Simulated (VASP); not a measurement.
**BeTe in VASP: how settings move the PBE single point**

Aim: see what changed inputs do to the PBE single point of zincblende BeTe, under +3.0 % biaxial strain in x and y, free along z.

Program: VASP 6.6.1. PAW datasets, plane waves. The values are computed, spin-unpolarised, and not measurements.

## (1) The cell

The cell comes from an earlier relaxation with r2SCAN in another program, then strained, with the atoms relaxed again.

Space group I-4m2 (No. 119), tetragonal; conventional cell a = 4.120 Å, c = 5.525 Å, 23.45 Å³ an atom. Be has 4 Te at 2.48 Å; Te has 4 Be at 2.48 Å.

As a file:

```cif
data_structure
_symmetry_space_group_name_H-M 'P 1'
_symmetry_Int_Tables_number 1
_cell_length_a 4.0148
_cell_length_b 4.0148
_cell_length_c 4.1203
_cell_angle_alpha 59.127
_cell_angle_beta 59.127
_cell_angle_gamma 61.746
_cell_volume 46.90
loop_
_atom_site_label
_atom_site_type_symbol
_atom_site_fract_x
_atom_site_fract_y
_atom_site_fract_z
_atom_site_occupancy
Be1 Be 0.00000 0.00000 0.00000 1
Te1 Te 0.25000 0.25000 0.25000 1
```

## (2) Reference

Input file INCAR:

```
ENCUT = 520.000000
SIGMA = 0.020000
EDIFF = 1.00e-07
GGA = PE
PREC = Accurate
IBRION = -1
ISIF = 2
ISMEAR = -1
NBANDS = 11
NELM = 120
NSW = 0
LASPH = .TRUE.
LCHARG = .FALSE.
LWAVE = .FALSE.
LREAL = .FALSE.
```

Input file KPOINTS:

```
KPOINTS created by Atomic Simulation Environment
0
Gamma
8 8 8
0 0 0
```

Input file POSCAR:

```
Be Te
 1.0000000000000000
     0.0000000000000000    2.9134823341999998    2.7623335088999998
     2.9134823341999998    0.0000000000000000    2.7623335088999998
     2.9134823341999998    2.9134823341999998    0.0000000000000000
 Be  Te
   1   1
Cartesian
  0.0000000000000000  0.0000000000000000  0.0000000000000000
  1.4567411670999999  1.4567411670999999  1.3811667544500001
```

A file KPOINTS_OPT adds named points for the levels; it doesn't enter the self-consistent loop.

Potentials: the recommended PBE PAW datasets, 8 valence electrons.

Started as:

```console
$ mpirun -np 1 vasp_std
```

The closing lines of the self-consistent loop in OSZICAR:

```text
DAV:  11    -0.760243638211E+01   -0.29321E-05   -0.26533E-06  1675   0.976E-03    0.767E-03
DAV:  12    -0.760243813653E+01   -0.17544E-05   -0.36616E-06  1427   0.107E-02    0.335E-03
DAV:  13    -0.760243817642E+01   -0.39885E-07   -0.22615E-08  1547   0.107E-03
   1 F= -.76024382E+01 E0= -.76024382E+01  d E =-.147562E-10
```

Wall time 23 s (1 MPI rank of Intel Xeon Platinum 8488C, shared host); peak memory 0.21 GiB.

Values of the reference: energy (σ→0) -7.6024 eV, pressure -1.59 GPa, gap on the mesh 1.71 eV.

## (3) Variant 1

Input file INCAR:

```
ENCUT = 520.000000
EDIFF = 1.00e-07
GGA = PE
PREC = Accurate
IBRION = -1
ISIF = 2
NBANDS = 11
NSW = 0
LASPH = .TRUE.
LCHARG = .FALSE.
LWAVE = .FALSE.
LREAL = .FALSE.
ISMEAR = -5
SIGMA = 0.05
NELM = 63
```

Input file KPOINTS:

```
KPOINTS created by Atomic Simulation Environment
0
Gamma
6 6 6
0 0 0
```

POSCAR is that of step 2.

Started as:

```console
$ mpirun -np 1 vasp_std
```

Printed to the terminal (iteration lines stand in OSZICAR):

```text
POSCAR found type information on POSCAR BeTe
 POSCAR found :  2 types and       2 ions
 LDA part: xc-table for (Slater+PW92), standard interpolation
 POSCAR, INCAR and KPOINTS ok, starting setup
 FFT: planning ... GRIDC
 FFT: planning ... GRID_SOFT
 FFT: planning ... GRID
 WAVECAR not read
 entering main loop
```

OSZICAR:

```text
N       E                     dE             d eps       ncg     rms          rms(c)
DAV:   1     0.189932132454E+02    0.18993E+02   -0.31960E+03   660   0.583E+02
DAV:   2    -0.659033125411E+01   -0.25584E+02   -0.24822E+02   879   0.897E+01
DAV:   3    -0.768271348713E+01   -0.10924E+01   -0.10906E+01   875   0.199E+01
DAV:   4    -0.769371040632E+01   -0.10997E-01   -0.10996E-01   784   0.226E+00
DAV:   5    -0.769392627678E+01   -0.21587E-03   -0.21587E-03   861   0.302E-01    0.382E+00
DAV:   6    -0.761950204851E+01    0.74424E-01   -0.81362E-02   774   0.114E+00    0.231E+00
DAV:   7    -0.759603475478E+01    0.23467E-01   -0.81802E-02   771   0.126E+00    0.387E-01
DAV:   8    -0.759681177805E+01   -0.77702E-03   -0.51114E-03   759   0.404E-01    0.665E-02
DAV:   9    -0.759705256494E+01   -0.24079E-03   -0.28966E-04   787   0.100E-01    0.252E-02
DAV:  10    -0.759711044526E+01   -0.57880E-04   -0.70181E-05   755   0.428E-02    0.133E-02
DAV:  11    -0.759711371946E+01   -0.32742E-05   -0.29802E-06   850   0.103E-02    0.689E-03
DAV:  12    -0.759711528097E+01   -0.15615E-05   -0.31995E-06   741   0.997E-03    0.260E-03
DAV:  13    -0.759711532264E+01   -0.41666E-07   -0.19934E-08   740   0.986E-04
   1 F= -.75971153E+01 E0= -.75971153E+01  d E =0.000000E+00
```

Parts of OUTCAR:

```text
k-points           NKPTS =     30   k-points in BZ     NKDIM =     30   number of bands    NBANDS=     11

   NELECT =       8.0000    total number of electrons

   dimension x,y,z NGX =    30 NGY =   30 NGZ =   32
   dimension x,y,z NGXF=    60 NGYF=   60 NGZF=   64

  energy-cutoff  :      520.00
  volume of cell :       46.90
      direct lattice vectors                 reciprocal lattice vectors
     0.000000000  2.913482334  2.762333509    -0.171615937  0.171615937  0.181006384
     2.913482334  0.000000000  2.762333509     0.171615937 -0.171615937  0.181006384
     2.913482334  2.913482334  0.000000000     0.171615937  0.171615937 -0.181006384

 k-points in reciprocal lattice and weights: KPOINTS created by Atomic Simulation Env
   0.00000000  0.00000000  0.00000000       0.005
   0.16666667 -0.00000000  0.00000000       0.037
   0.33333333 -0.00000000  0.00000000       0.037
   0.50000000 -0.00000000  0.00000000       0.019
   0.16666667  0.16666667  0.00000000       0.009
   0.33333333  0.16666667  0.00000000       0.037
   0.50000000  0.16666667  0.00000000       0.037
  -0.33333333  0.16666667  0.00000000       0.037
[... 22 more k-points ...]

 E-fermi :   4.7864

 k-point     1 :       0.0000    0.0000    0.0000
  band No.  band energies     occupation
      1      -7.4161      2.00000
      2       4.4825      2.00000
      3       4.4825      2.00000
      4       4.7314      2.00000
      5       8.0204      0.00000
      6       8.1565      0.00000
      7       8.2646      0.00000
      8       8.2646      0.00000
      9      12.8166      0.00000
     10      14.2162      0.00000
     11      15.1033      0.00000

 k-point     2 :       0.1667   -0.0000    0.0000
  band No.  band energies     occupation
      1      -7.1755      2.00000
      2       2.6671      2.00000
      3       4.0978      2.00000
      4       4.3438      2.00000
      5       7.9019      0.00000
      6       8.7176      0.00000
      7       8.7461      0.00000
      8      10.0768      0.00000
      9      13.3515      0.00000
     10      13.3879      0.00000
     11      13.8969      0.00000

 k-point     3 :       0.3333   -0.0000    0.0000
  band No.  band energies     occupation
      1      -6.5815      2.00000
      2       0.3452      2.00000
      3       3.5368      2.00000
      4       3.8944      2.00000
      5       7.5736      0.00000
      6       9.0774      0.00000
      7       9.3262      0.00000
      8      12.2425      0.00000
      9      13.5671      0.00000
     10      14.1352      0.00000
     11      14.2832      0.00000

 k-point     4 :       0.5000   -0.0000    0.0000
  band No.  band energies     occupation
      1      -6.1881      2.00000
      2      -0.6664      2.00000
      3       3.3133      2.00000
      4       3.7179      2.00000
      5       7.4400      0.00000
      6       9.0203      0.00000
      7       9.4059      0.00000
      8      12.4183      0.00000
      9      15.1048      0.00000
     10      15.8723      0.00000
     11      16.1041      0.00000

[... the tables of k-points 5 to 30 left out ...]

  Total       -0.7325853     -0.7325853      0.0996271      0.0000000      0.0000000      0.0000000
  in kB      -25.0286763    -25.0286763      3.4037475      0.0000000      0.0000000      0.0000000
  external PRESSURE =     -15.5512017 kB  Pullay stress =       0.0000000 kB

 POSITION                                       TOTAL-FORCE (eV/Angst)
 -----------------------------------------------------------------------------------
      0.00000      0.00000      0.00000         0.000000     -0.000000      0.000000
      1.45674      1.45674      1.38117         0.000000      0.000000     -0.000000
 -----------------------------------------------------------------------------------
    total drift:                                0.000000      0.000000     -0.000000

  FREE ENERGIE OF THE ION-ELECTRON SYSTEM (eV)
  ---------------------------------------------------
  free  energy   TOTEN  =        -7.5971153226 eV

  energy  without entropy=       -7.5971153226  energy(sigma->0) =       -7.59711532
```

Run time: 13 s. Hardware: 1 MPI rank of Intel Xeon Platinum 8488C, shared host; peak memory 0.18 GiB.

Changed: ISMEAR = -5, SIGMA = 0.05, NELM = 63, mesh 6×6×6. The run ends normally. Against the reference the energy moves by +2.7 meV/atom.

## (4) Variant 2

Edit INCAR of step 2 so:

```diff
@@ -2,3 +2,2 @@
 SIGMA = 0.020000
-EDIFF = 1.00e-07
 GGA = PE
@@ -15 +14,3 @@
 LREAL = .FALSE.
+EDIFF = 0.0001
+NELECT = 7.9
```

KPOINTS is that of step 2.

POSCAR is that of step 2.

Started as:

```console
$ mpirun -np 1 vasp_std
```

Printed to the terminal (iteration lines stand in OSZICAR):

```text
POSCAR found type information on POSCAR BeTe
 POSCAR found :  2 types and       2 ions
 LDA part: xc-table for (Slater+PW92), standard interpolation
 POSCAR, INCAR and KPOINTS ok, starting setup
 FFT: planning ... GRIDC
 FFT: planning ... GRID_SOFT
 FFT: planning ... GRID
 WAVECAR not read
 entering main loop
 the old and the new charge density differ
    0.379E+00
```

OSZICAR:

```text
N       E                     dE             d eps       ncg     rms          rms(c)
DAV:   1     0.183592596663E+02    0.18359E+02   -0.27525E+03  1298   0.500E+02
DAV:   2    -0.697109747127E+01   -0.25330E+02   -0.24404E+02  1751   0.878E+01
DAV:   3    -0.809693935533E+01   -0.11258E+01   -0.11224E+01  1721   0.195E+01
DAV:   4    -0.810916517307E+01   -0.12226E-01   -0.12225E-01  1564   0.236E+00
DAV:   5    -0.810939975744E+01   -0.23458E-03   -0.23458E-03  1689   0.320E-01    0.379E+00
DAV:   6    -0.805973976699E+01    0.49660E-01   -0.86043E-02  1509   0.110E+00    0.225E+00
DAV:   7    -0.804011323227E+01    0.19627E-01   -0.69565E-02  1505   0.115E+00    0.388E-01
DAV:   8    -0.804060828604E+01   -0.49505E-03   -0.41005E-03  1490   0.374E-01    0.814E-02
DAV:   9    -0.804085642630E+01   -0.24814E-03   -0.36061E-04  1598   0.105E-01    0.297E-02
DAV:  10    -0.804092742506E+01   -0.70999E-04   -0.71153E-05  1465   0.439E-02
   1 F= -.80409274E+01 E0= -.80407129E+01  d E =-.429067E-03
```

Parts of OUTCAR:

```text
k-points           NKPTS =     59   k-points in BZ     NKDIM =     59   number of bands    NBANDS=     11

   NELECT =       7.9000    total number of electrons

   dimension x,y,z NGX =    30 NGY =   30 NGZ =   32
   dimension x,y,z NGXF=    60 NGYF=   60 NGZF=   64

  energy-cutoff  :      520.00
  volume of cell :       46.90
      direct lattice vectors                 reciprocal lattice vectors
     0.000000000  2.913482334  2.762333509    -0.171615937  0.171615937  0.181006384
     2.913482334  0.000000000  2.762333509     0.171615937 -0.171615937  0.181006384
     2.913482334  2.913482334  0.000000000     0.171615937  0.171615937 -0.181006384

 k-points in reciprocal lattice and weights: KPOINTS created by Atomic Simulation Env
   0.00000000  0.00000000  0.00000000       0.002
   0.12500000 -0.00000000  0.00000000       0.016
   0.25000000 -0.00000000  0.00000000       0.016
   0.37500000 -0.00000000  0.00000000       0.016
   0.50000000 -0.00000000  0.00000000       0.008
   0.12500000  0.12500000  0.00000000       0.004
   0.25000000  0.12500000  0.00000000       0.016
   0.37500000  0.12500000  0.00000000       0.016
[... 51 more k-points ...]

 E-fermi :   4.1971

 k-point     1 :       0.0000    0.0000    0.0000
  band No.  band energies     occupation
      1      -7.4380      2.00000
      2       4.4585      0.00000
      3       4.4585      0.00000
      4       4.7028      0.00000
      5       8.0258      0.00000
      6       8.1754      0.00000
      7       8.2779      0.00000
      8       8.2779      0.00000
      9      12.8662      0.00000
     10      14.2324      0.00000
     11      15.1196      0.00000

 k-point     2 :       0.1250   -0.0000    0.0000
  band No.  band energies     occupation
      1      -7.3015      2.00000
      2       3.2941      2.00000
      3       4.2230      0.43003
      4       4.4397      0.00001
      5       7.9981      0.00000
      6       8.5298      0.00000
      7       8.5858      0.00000
      8       9.4184      0.00000
      9      13.2836      0.00000
     10      13.5374      0.00000
     11      14.1064      0.00000

 k-point     3 :       0.2500   -0.0000    0.0000
  band No.  band energies     occupation
      1      -6.9278      2.00000
      2       1.4103      2.00000
      3       3.7750      2.00000
      4       4.0776      1.99493
      5       7.7398      0.00000
      6       9.0196      0.00000
      7       9.1116      0.00000
      8      11.3495      0.00000
      9      13.4068      0.00000
     10      13.4814      0.00000
     11      13.9722      0.00000

 k-point     4 :       0.3750   -0.0000    0.0000
  band No.  band energies     occupation
      1      -6.4606      2.00000
      2      -0.0694      2.00000
      3       3.4244      2.00000
      4       3.7991      2.00000
      5       7.5313      0.00000
      6       9.0846      0.00000
      7       9.3913      0.00000
      8      12.4401      0.00000
      9      13.9464      0.00000
     10      14.6696      0.00000
     11      14.6965      0.00000

[... the tables of k-points 5 to 59 left out ...]

  Total       -1.7502964     -1.7502964     -1.0087295      0.0000000      0.0000000      0.0000000
  in kB      -59.7986393    -59.7986393    -34.4631053      0.0000000      0.0000000      0.0000000
  external PRESSURE =     -51.3534613 kB  Pullay stress =       0.0000000 kB

 POSITION                                       TOTAL-FORCE (eV/Angst)
 -----------------------------------------------------------------------------------
      0.00000      0.00000      0.00000         0.000000      0.000000     -0.000000
      1.45674      1.45674      1.38117        -0.000000     -0.000000      0.000000
 -----------------------------------------------------------------------------------
    total drift:                               -0.000000     -0.000000     -0.000000

  FREE ENERGIE OF THE ION-ELECTRON SYSTEM (eV)
  ---------------------------------------------------
  free  energy   TOTEN  =        -8.0409274251 eV

  energy  without entropy=       -8.0404983586  energy(sigma->0) =       -8.04071289
```

Wall time 20 s (1 MPI rank of Intel Xeon Platinum 8488C, shared host); peak memory 0.19 GiB.

Changed: EDIFF = 0.0001, NELECT = 7.9. The run ends normally. Its total energy is on another scale than the reference's; the pressure goes from -1.6 to -5.1 GPa. EDIFF is loose here, which can spoil forces and stress before the energy. The pressure of a charged cell depends on the background and is no physical response. The cell is charged, with a uniform background to balance it.

## (5) Variant 3

Input file INCAR:

```
ENCUT = 520.000000
EDIFF = 1.00e-07
PREC = Accurate
IBRION = -1
ISIF = 2
NBANDS = 11
NSW = 0
LASPH = .TRUE.
LCHARG = .FALSE.
LWAVE = .FALSE.
LREAL = .FALSE.
GGA = PS
ISMEAR = 1
SIGMA = 0.05
NELM = 68
```

KPOINTS is that of step 2.

POSCAR is that of step 2.

Started as:

```console
$ mpirun -np 1 vasp_std
```

Printed to the terminal (iteration lines stand in OSZICAR):

```text
POSCAR found type information on POSCAR BeTe
 POSCAR found :  2 types and       2 ions
 -----------------------------------------------------------------------------
|                                                                             |
|                                                                             |
|     You enforced a specific xc type in the INCAR file but a different       |
|     I HOPE YOU KNOW WHAT YOU ARE DOING!                                     |
|                                                                             |
 -----------------------------------------------------------------------------

 LDA part: xc-table for (Slater+PW92), standard interpolation
 POSCAR, INCAR and KPOINTS ok, starting setup
 FFT: planning ... GRIDC
 FFT: planning ... GRID_SOFT
 FFT: planning ... GRID
 WAVECAR not read
 entering main loop
```

OSZICAR:

```text
N       E                     dE             d eps       ncg     rms          rms(c)
DAV:   1     0.187661782512E+02    0.18766E+02   -0.32168E+03  1298   0.584E+02
DAV:   2    -0.709177181849E+01   -0.25858E+02   -0.24926E+02  1719   0.887E+01
DAV:   3    -0.826300372904E+01   -0.11712E+01   -0.11683E+01  1729   0.202E+01
DAV:   4    -0.827563326440E+01   -0.12630E-01   -0.12628E-01  1561   0.241E+00
DAV:   5    -0.827587275562E+01   -0.23949E-03   -0.23949E-03  1687   0.325E-01    0.367E+00
DAV:   6    -0.820168895144E+01    0.74184E-01   -0.58939E-02  1493   0.951E-01    0.222E+00
DAV:   7    -0.817273844753E+01    0.28951E-01   -0.74528E-02  1514   0.116E+00    0.300E-01
DAV:   8    -0.817297912956E+01   -0.24068E-03   -0.36340E-03  1487   0.340E-01    0.725E-02
DAV:   9    -0.817308086606E+01   -0.10174E-03   -0.13913E-04  1571   0.748E-02    0.178E-02
DAV:  10    -0.817309331879E+01   -0.12453E-04   -0.22052E-05  1512   0.227E-02    0.975E-03
DAV:  11    -0.817309408510E+01   -0.76631E-06   -0.76961E-07  1646   0.526E-03    0.486E-03
DAV:  12    -0.817309458818E+01   -0.50309E-06   -0.96252E-07  1472   0.544E-03    0.128E-03
DAV:  13    -0.817309460772E+01   -0.19540E-07   -0.10644E-08  1095   0.568E-04
   1 F= -.81730946E+01 E0= -.81730965E+01  d E =0.566202E-05
```

OUTCAR, selected sections:

```text
k-points           NKPTS =     59   k-points in BZ     NKDIM =     59   number of bands    NBANDS=     11

   NELECT =       8.0000    total number of electrons

   dimension x,y,z NGX =    30 NGY =   30 NGZ =   32
   dimension x,y,z NGXF=    60 NGYF=   60 NGZF=   64

  energy-cutoff  :      520.00
  volume of cell :       46.90
      direct lattice vectors                 reciprocal lattice vectors
     0.000000000  2.913482334  2.762333509    -0.171615937  0.171615937  0.181006384
     2.913482334  0.000000000  2.762333509     0.171615937 -0.171615937  0.181006384
     2.913482334  2.913482334  0.000000000     0.171615937  0.171615937 -0.181006384

 k-points in reciprocal lattice and weights: KPOINTS created by Atomic Simulation Env
   0.00000000  0.00000000  0.00000000       0.002
   0.12500000 -0.00000000  0.00000000       0.016
   0.25000000 -0.00000000  0.00000000       0.016
   0.37500000 -0.00000000  0.00000000       0.016
   0.50000000 -0.00000000  0.00000000       0.008
   0.12500000  0.12500000  0.00000000       0.004
   0.25000000  0.12500000  0.00000000       0.016
   0.37500000  0.12500000  0.00000000       0.016
[... 51 more k-points ...]

 E-fermi :   4.6788

 k-point     1 :       0.0000    0.0000    0.0000
  band No.  band energies     occupation
      1      -7.5449      2.00000
      2       4.3899      2.00000
      3       4.3899      2.00000
      4       4.6367      2.00000
      5       7.8447      0.00000
      6       8.0578      0.00000
      7       8.1608      0.00000
      8       8.1608      0.00000
      9      12.5921      0.00000
     10      14.1108      0.00000
     11      14.9994      0.00000

 k-point     2 :       0.1250   -0.0000    0.0000
  band No.  band energies     occupation
      1      -7.4071      2.00000
      2       3.1999      2.00000
      3       4.1509      2.00000
      4       4.3696      2.00000
      5       7.8477      0.00000
      6       8.4139      0.00000
      7       8.4707      0.00000
      8       9.2890      0.00000
      9      13.0095      0.00000
     10      13.3613      0.00000
     11      13.9165      0.00000

 k-point     3 :       0.2500   -0.0000    0.0000
  band No.  band energies     occupation
      1      -7.0293      2.00000
      2       1.2947      2.00000
      3       3.6985      2.00000
      4       4.0044      2.00000
      5       7.5897      0.00000
      6       8.8950      0.00000
      7       8.9951      0.00000
      8      11.2042      0.00000
      9      13.1424      0.00000
     10      13.3039      0.00000
     11      13.7585      0.00000

 k-point     4 :       0.3750   -0.0000    0.0000
  band No.  band energies     occupation
      1      -6.5556      2.00000
      2      -0.1993      2.00000
      3       3.3457      2.00000
      4       3.7247      2.00000
      5       7.3812      0.00000
      6       8.9401      0.00000
      7       9.2610      0.00000
      8      12.1856      0.00000
      9      13.7287      0.00000
     10      14.5121      0.00000
     11      14.5183      0.00000

[... the tables of k-points 5 to 59 left out ...]

  Total       -1.2032152     -1.2032152     -0.3948327      0.0000000      0.0000000     -0.0000000
  in kB      -41.1076838    -41.1076838    -13.4894058      0.0000000      0.0000000     -0.0000000
  external PRESSURE =     -31.9015911 kB  Pullay stress =       0.0000000 kB

 POSITION                                       TOTAL-FORCE (eV/Angst)
 -----------------------------------------------------------------------------------
      0.00000      0.00000      0.00000        -0.000000     -0.000000      0.000000
      1.45674      1.45674      1.38117         0.000000      0.000000     -0.000000
 -----------------------------------------------------------------------------------
    total drift:                                0.000000      0.000000     -0.000000

  FREE ENERGIE OF THE ION-ELECTRON SYSTEM (eV)
  ---------------------------------------------------
  free  energy   TOTEN  =        -8.1730946077 eV

  energy  without entropy=       -8.1731002697  energy(sigma->0) =       -8.17309650
```

It took 27 s on 1 MPI rank of Intel Xeon Platinum 8488C, shared host; peak memory 0.19 GiB.

Changed: GGA = PS, ISMEAR = 1, SIGMA = 0.05, NELM = 68. VASP runs to the end. Its total energy is on another scale than the reference's; the pressure goes from -1.6 to -3.2 GPa, the gap on the mesh goes from 1.71 to 1.60 eV. The functional is now PBEsol, on datasets made with PBE.

[end of part 1 of 2]
